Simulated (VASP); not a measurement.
Computed with PBEsol GGA, VASP's PBE PAW potentials (set 64) (plane waves; VASP).

A VASP calculation is set up with these files.

KPOINTS:
```
k-points along high-symmetry lines
10
Line-mode
Reciprocal
  0.000000   0.000000   0.000000 ! GAMMA
  0.000000   0.500000   0.000000 ! X

  0.000000   0.500000   0.000000 ! X
  0.500000   0.500000   0.000000 ! M

  0.500000   0.500000   0.000000 ! M
  0.000000   0.000000   0.000000 ! GAMMA

  0.000000   0.000000   0.000000 ! GAMMA
  0.000000   0.000000   0.500000 ! Z

  0.000000   0.000000   0.500000 ! Z
  0.000000   0.500000   0.500000 ! R

  0.000000   0.500000   0.500000 ! R
  0.500000   0.500000   0.500000 ! A

  0.500000   0.500000   0.500000 ! A
  0.000000   0.000000   0.500000 ! Z

  0.000000   0.500000   0.000000 ! X
  0.000000   0.500000   0.500000 ! R

  0.500000   0.500000   0.000000 ! M
  0.500000   0.500000   0.500000 ! A
```

**INCAR**
```
PREC=Accurate
SYSTEM=PdS
ALGO=Normal   ! blocked Davidson
ISMEAR=0
NELM=100   ! most electronic steps
LREAL=Auto   ! projection in real space or not
EDIFF=1E-7   ! SCF stop (eV)
SIGMA=0.05
LMAXMIX=4   ! l cut-off of mixed one-centre charges
LCHARG=F
GGA=PS
LORBIT=11
LASPH=T
ICHARG=11
LWAVE=F
ENCUT=400   ! plane-wave cut-off (eV)
```

### POSCAR
```
PdS
13.1471120
  0.4868497388   0.0000000030   0.0000000000
 -0.0000000030   0.4868497388   0.0000000000
  0.0000000000   0.0000000000   0.4999999880
Pd S
8 8
Cart
 -0.0000000015   0.2434248694   0.0000000000
  0.2434248694   0.0000000015   0.2499999940
  0.0000000000   0.0000000000   0.1249999970
  0.0000000000   0.0000000000   0.3749999910
  0.2292174837   0.1255437497   0.0000000000
  0.2576322521   0.3613059921   0.0000000000
  0.3613059891   0.2292174867   0.2499999940
  0.1255437467   0.2576322551   0.2499999940
  0.0946521870   0.1493749421   0.1140098475
  0.3921975489   0.3374747997   0.1140098475
  0.3374747967   0.0946521899   0.3640098415
  0.1493749391   0.3921975518   0.3640098415
  0.3921975489   0.3374747997   0.3859901406
  0.0946521870   0.1493749421   0.3859901406
  0.1493749391   0.3921975518   0.1359901465
  0.3374747967   0.0946521899   0.1359901465
```

POTCAR, in this order: Pd S (PBE.64 set). Program: vasp_std. Read from the step before: CHGCAR.

What VASP printed:

OSZICAR:
```
       N       E                     dE             d eps       ncg     rms          rms(c)
DAV:   1     0.724428521058E+03    0.72443E+03   -0.53808E+04 13680   0.128E+03
DAV:   2    -0.397032902175E+02   -0.76413E+03   -0.73085E+03 15176   0.301E+02
DAV:   3    -0.882612497975E+02   -0.48558E+02   -0.46695E+02 15640   0.722E+01
DAV:   4    -0.894393898239E+02   -0.11781E+01   -0.11715E+01 15052   0.123E+01
DAV:   5    -0.894712049822E+02   -0.31815E-01   -0.31799E-01 15600   0.191E+00
DAV:   6    -0.894723685393E+02   -0.11636E-02   -0.11634E-02 15588   0.370E-01
DAV:   7    -0.894724158976E+02   -0.47358E-04   -0.47356E-04 15920   0.722E-02
DAV:   8    -0.894724180529E+02   -0.21553E-05   -0.21556E-05 15580   0.152E-02
DAV:   9    -0.894724181681E+02   -0.11525E-06   -0.11425E-06 13132   0.324E-03
DAV:  10    -0.894724181738E+02   -0.56534E-08   -0.57330E-08  9280   0.815E-04
   1 F= -.89472418E+02 E0= -.89470124E+02  d E =-.458918E-02
```

**OUTCAR**
```
 val. band max:        7.0405974726   @ k =   0.0000   0.0000   0.0000

 cond. band min:       7.0647248591   @ k =   0.0000   0.0556   0.0000



 k-point     1 :       0.0000    0.0000    0.0000
  band No.  band energies     occupation
      1      -7.5124      2.00000
      2      -6.1973      2.00000
      3      -6.1817      2.00000
      4      -6.1817      2.00000
      5      -6.0426      2.00000
      6      -5.6581      2.00000
      7      -5.6581      2.00000
      8      -5.4479      2.00000
      9       0.1217      2.00000
     10       0.4124      2.00000
     11       0.4365      2.00000
     12       1.3458      2.00000
     13       1.3458      2.00000
     14       1.3982      2.00000
     15       1.4957      2.00000
     16       1.5843      2.00000
     17       1.5843      2.00000
     18       1.6302      2.00000
     19       1.7230      2.00000
     20       1.7230      2.00000
     21       1.7475      2.00000
     22       1.7628      2.00000
     23       2.2089      2.00000
     24       2.6102      2.00000
     25       2.6102      2.00000
     26       2.7602      2.00000
     27       3.8530      2.00000
     28       3.8530      2.00000
     29       3.8827      2.00000
     30       4.1151      2.00000
     31       4.1355      2.00000
     32       4.1948      2.00000
     33       4.2279      2.00000
     34       4.2279      2.00000
     35       4.2518      2.00000
     36       4.4486      2.00000
     37       4.5109      2.00000
     38       4.5985      2.00000
     39       4.5985      2.00000
     40       4.6817      2.00000
     41       4.9233      2.00000
     42       4.9397      2.00000
     43       4.9397      2.00000
     44       4.9981      2.00000
     45       5.0096      2.00000
     46       5.0861      2.00000
     47       5.1487      2.00000
     48       5.1487      2.00000
     49       5.3359      2.00000
     50       5.7388      2.00000
     51       5.7568      2.00000
     52       5.7568      2.00000
...
```

The density is held fixed in this step, so its total energy and stress have no physical meaning.

The compound is PdS in the sg84 structure. It was relaxed first.
